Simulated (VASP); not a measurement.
**Be3Os2: single point with PBE**

Crystal: Be3Os2.

```
Be Os
1.0
     0.00000    2.81475    0.00000
     5.50340   -1.40738    0.00000
    -2.09221    1.40738   -6.51391
Be Os
6 4
Cartesian
  3.4165 1.4074 -3.1811
  -0.0053 1.4074 -3.3328
  3.3646 1.4074 -0.7657
  0.0466 1.4074 -5.7482
  1.9471 2.8148 -4.7616
  1.4641 0.0000 -1.7523
  2.2416 1.4074 -6.1757
  1.1696 1.4074 -0.3382
  3.9183 0.0000 -4.6048
  -0.5071 2.8148 -1.9091
```

The cell was built by a generator and needn't be a form met in nature.

```yaml
Program: VASP 6.6.1
Task: single point
Functional: PBE
Potentials_or_basis: VASP PAW PBE potentials, release 64 (Be, Os)
Cutoff: 520 eV
k_mesh: 7 × 7 × 7
Occupations: gaussian, width 0.2233 eV
Spin: no spin polarisation
```

```yaml
Pressure: 74.9 GPa
Largest_force: 7.395 eV/Å
Band_gap_on_the_k_mesh: none (metal or under the smearing width)
```

Forces on the atoms (eV/Å):
```
Be  -4.535  0.000  1.789
Be   4.535  0.000 -1.789
Be  -6.288  0.000 -2.040
Be   6.288  0.000  2.040
Be  -5.367  0.000  5.087
Be   5.367  0.000 -5.087
Os   1.318  0.000  0.063
Os  -1.318  0.000 -0.063
Os  -0.514  0.000 -0.979
Os   0.514  0.000  0.979
```

Stress tensor (GPa, compression positive):
```
94.85  0.00 -3.44
 0.00 59.67  0.00
-3.44  0.00 70.25
```

Levels at points of the mesh, in eV from the Fermi level:
```tsv
k point	band 20	band 21	band 22	band 23	band 24	band 25
(0.00, 0.00, 0.00)	-1.17	-0.84	-0.50	-0.28	-0.02	0.81
```

It took 5.9 min on 1 thread of Intel(R) Xeon(R) Platinum 8259CL CPU @ 2.50GHz (Skylake/Cascade Lake), with other jobs on the host, peak memory 0.41 GiB.

Caveat: the pressure on the cell as given is tens of GPa; forces of over 1 eV/Å show positions far from the minimum, so gaps and moduli don't describe the material at rest. The run has no spin-orbit coupling, so splittings on Os are missing.
